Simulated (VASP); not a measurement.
## VASP 6.6.1 run: LuScO₃

INCAR

```
EDIFF = 1E-7
SIGMA = 0.02
ISIF = 2
LASPH = .TRUE.
NELECT = 38.02
NELM = 69
PREC = Accurate
ISMEAR = -1
LREAL = .FALSE.
LWAVE = .FALSE.
ENCUT = 520
IBRION = -1
NBANDS = 27
LCHARG = .FALSE.
GGA = PE
NSW = 0
```

KPOINTS

```
KPOINTS created by Atomic Simulation Environment
0
Gamma
6 6 6
0 0 0
```

POSCAR

```
Lu Sc O
 1.0000000000000000
     3.8664571302000001    0.0000000000000000    0.0000000000000000
     0.0000000000000000    3.8664571302000001    0.0000000000000000
     0.0000000000000000    0.0000000000000000    3.8664571302000001
 Lu  Sc  O
   1   1   3
Cartesian
  0.0000000000000000  0.0000000000000000  0.0000000000000000
  1.9332285650999999  1.9332285650999999  1.9332285650999999
  1.9332285650999999  1.9332285650999999  0.0000000000000000
  1.9332285650999999  0.0000000000000000  1.9332285650999999
  0.0000000000000000  1.9332285650999999  1.9332285650999999
```

The recommended PBE PAW datasets give the neutral cell 38 valence electrons.

Command

```
mpirun -np 1 vasp_std
```

Question: How does this run end, and what does it give?

Answer: It converged. Results: pressure 19.9 GPa.

OSZICAR

```
N       E                     dE             d eps       ncg     rms          rms(c)
DAV:   1     0.381471696047E+03    0.38147E+03   -0.19177E+04  1668   0.168E+03
DAV:   2    -0.325028804411E+00   -0.38180E+03   -0.36922E+03  1760   0.669E+02
DAV:   3    -0.466671673817E+02   -0.46342E+02   -0.44446E+02  1898   0.215E+02
DAV:   4    -0.485052649159E+02   -0.18381E+01   -0.18286E+01  1872   0.333E+01
DAV:   5    -0.485486548064E+02   -0.43390E-01   -0.43150E-01  1808   0.491E+00    0.287E+01
DAV:   6    -0.400526887930E+02    0.84960E+01   -0.40020E+01  1912   0.540E+01    0.168E+01
DAV:   7    -0.398463690154E+02    0.20632E+00   -0.18245E+00  1960   0.135E+01    0.114E+01
DAV:   8    -0.397718564926E+02    0.74513E-01   -0.57366E-01  1816   0.906E+00    0.199E+00
DAV:   9    -0.397550983376E+02    0.16758E-01   -0.76401E-02  1800   0.260E+00    0.774E-01
DAV:  10    -0.397555328306E+02   -0.43449E-03   -0.64549E-03  1784   0.105E+00    0.188E-01
DAV:  11    -0.397553005953E+02    0.23224E-03   -0.91367E-04  1688   0.388E-01    0.487E-02
DAV:  12    -0.397553123667E+02   -0.11771E-04   -0.56006E-05  1706   0.733E-02    0.137E-02
DAV:  13    -0.397553153346E+02   -0.29679E-05   -0.63253E-06  1848   0.249E-02    0.228E-03
DAV:  14    -0.397553151962E+02    0.13845E-06   -0.42431E-07  1432   0.806E-03    0.106E-03
DAV:  15    -0.397553151782E+02    0.17963E-07   -0.47736E-08   938   0.369E-03
   1 F= -.39755315E+02 E0= -.39755165E+02  d E =-.301241E-03
```

The cell is charged and sits in a uniform background.

On sound settings PBE gives a gap of 2.63 eV on its mesh and a pressure of 19.3 GPa for the intended cell.

Timing: the VASP run behind this (5 atoms in its input) took 29 s of wall time on one MPI rank of Intel Xeon Platinum 8488C. The host was shared with other jobs.
